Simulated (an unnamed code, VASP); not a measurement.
**TePdSe2O in VASP and in the unnamed code**

```
CELL_PARAMETERS angstrom
5.11866 0.00000 0.00000
0.00000 5.11866 0.00000
0.00000 0.00000 3.82353
ATOMIC_POSITIONS crystal
Te 0.00000 0.00000 0.00000
Pd 0.50000 0.50000 0.50000
Se 0.00000 0.50000 0.50000
Se 0.50000 0.00000 0.50000
O 0.50000 0.50000 0.00000
```

Change from the starting cell: species swapped into the BaNbNO2 type (P4/mmm, No. 123).

Alike in both runs: functional PBE; k mesh 8 × 8 × 8; occupations gaussian, width 0.1 eV; no spin polarisation.

The unnamed code relaxed the structure, and its values are those at the end. VASP's run is a single point on that final structure, the one shown.

|  | VASP | unnamed code |
| --- | --- | --- |
| version | VASP 6.6.1 | unnamed code |
| potentials or method | VASP PAW PBE potentials, release 64 (Te, Pd, Se, O) | scalar-relativistic, plane waves, PAW |
| plane-wave cutoff (eV) | 520 | 420 |
| valence electrons in the cell | 34 | 72 |

|  | VASP | unnamed code | unnamed code less VASP |
| --- | --- | --- | --- |
| gap on the k mesh at the Fermi level (eV) | none | none | - |
| pressure (GPa) | 0.0 | 0.0 | +0.03 |

A gap of «none» marks a metal or a gap that the smearing closes. The two sets of potentials don't hold the same shells in valence.

Spin-orbit coupling is left out, which matters for the levels of Te.

How long it took:

- unnamed code: 207 s of wall time on 1 thread of an Arm Neoverse V1, started by `dft run input.yaml --threads 1 --pin off --max-ram 2048MiB --backend cpu --events-out ev --progress --plain --runs-dir out`.

Each run was timed once on a host shared with other jobs, which can slow it. The unnamed code's time covers its whole relaxation, of 10 steps. The unnamed code was a development build. These times show the scale of the cost.
